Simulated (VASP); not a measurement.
Output of a VASP run:

File OSZICAR:
```
       N       E                     dE             d eps       ncg     rms          rms(c)
DAV:   1     0.765699463771E+02    0.76570E+02   -0.10264E+04  6312   0.114E+03
DAV:   2    -0.603156897123E+01   -0.82602E+02   -0.81712E+02  7746   0.252E+02
DAV:   3    -0.131385821792E+02   -0.71070E+01   -0.70456E+01 11883   0.442E+01
DAV:   4    -0.132723909403E+02   -0.13381E+00   -0.13374E+00  6949   0.706E+00
DAV:   5    -0.132764584833E+02   -0.40675E-02   -0.40674E-02  9163   0.914E-01    0.315E+01
DAV:   6    -0.129101446625E+02    0.36631E+00   -0.47560E-01  6240   0.484E+00    0.195E+01
DAV:   7    -0.128391061579E+02    0.71039E-01   -0.91789E-01  7625   0.621E+00    0.180E+00
DAV:   8    -0.128290585415E+02    0.10048E-01   -0.18420E-01  7689   0.274E+00    0.147E+00
DAV:   9    -0.128279134811E+02    0.11451E-02   -0.31989E-03  9557   0.397E-01    0.304E-01
DAV:  10    -0.128280049579E+02   -0.91477E-04   -0.22356E-03  6457   0.486E-01    0.460E-01
DAV:  11    -0.128279019769E+02    0.10298E-03   -0.21266E-04  6680   0.146E-01    0.325E-02
DAV:  12    -0.128278987561E+02    0.32208E-05   -0.27795E-05  7060   0.514E-02    0.268E-02
DAV:  13    -0.128279003768E+02   -0.16207E-05   -0.64047E-06  6674   0.268E-02    0.198E-03
DAV:  14    -0.128279004145E+02   -0.37666E-07   -0.12101E-07  3708   0.230E-03
   1 F= -.12827900E+02 E0= -.12828483E+02  d E =0.174668E-02
```

File OUTCAR:
```
------------------------ aborting loop because EDIFF is reached ----------------------------------------
  FORCE on cell =-STRESS in cart. coord.  units (eV):
  Direction    XX          YY          ZZ          XY          YZ          ZX
  --------------------------------------------------------------------------------------
  Total       -0.8305309     -0.8184168     -1.5019342     -0.0727683      0.0000000      0.0000000
  in kB      -19.0680667    -18.7899407    -34.4827398     -1.6706800      0.0000000      0.0000000
  external PRESSURE =     -24.1135824 kB  Pullay stress =       0.0000000 kB
  volume of cell :       69.78
      direct lattice vectors                 reciprocal lattice vectors
     1.851241000 -3.204025000  0.000000000     0.270089092 -0.156053714  0.000000000
     1.851241000  3.204025000  0.000000000     0.270089092  0.156053714  0.000000000
     0.000000000  0.000000000  5.882621000     0.000000000  0.000000000  0.169992253
 POSITION                                       TOTAL-FORCE (eV/Angst)
 -----------------------------------------------------------------------------------
      1.85124      1.06801      1.47066         0.077758     -0.003674      0.000000
      1.91896     -1.06801      4.41197        -0.077758      0.003674     -0.000000
 -----------------------------------------------------------------------------------
    total drift:                               -0.000005     -0.000000      0.000000
  FREE ENERGIE OF THE ION-ELECTRON SYSTEM (eV)
  ---------------------------------------------------
  free  energy   TOTEN  =       -12.8279004145 eV

  energy  without entropy=      -12.8296470898  energy(sigma->0) =      -12.82848264
```
(Selected blocks of OUTCAR.)

### POSCAR
```
Y
1
    1.8512410000    -3.2040250000     0.0000000000
    1.8512410000     3.2040250000     0.0000000000
    0.0000000000     0.0000000000     5.8826210000
Y
2
Direct
  0.3333330000   0.6666670000   0.2500000000
  0.6849570000   0.3516230000   0.7500000000
```

Write an INCAR and KPOINTS that could have produced this output.

One answer among several that fit: the input of the run itself, PBE GGA, plane waves, VASP's PBE PAW potentials (set 64).

**KPOINTS**
```
kpoints
0
gamma
 10 10 6
0 0 0
```

**INCAR**
```
! general
SYSTEM  = Y
PREC    = Accurate
ENCUT   = 400
LREAL   = .FALSE.
LASPH   = .TRUE.

! electronic loop
EDIFF   = 1E-6
NELM    = 100
ALGO    = Normal
LMAXMIX = 4

! smearing
ISMEAR  = 1
SIGMA   = 0.1

! functional
GGA     = PE

! ions
ISIF    = 2

! output
LWAVE   = .FALSE.
LCHARG  = .FALSE.
```

POTCAR, in this order: Y_sv (PBE.64 set). Program: vasp_std.

The compound is Y in the hcp structure. The cell was not relaxed at this level, atoms are displaced from their ideal sites.
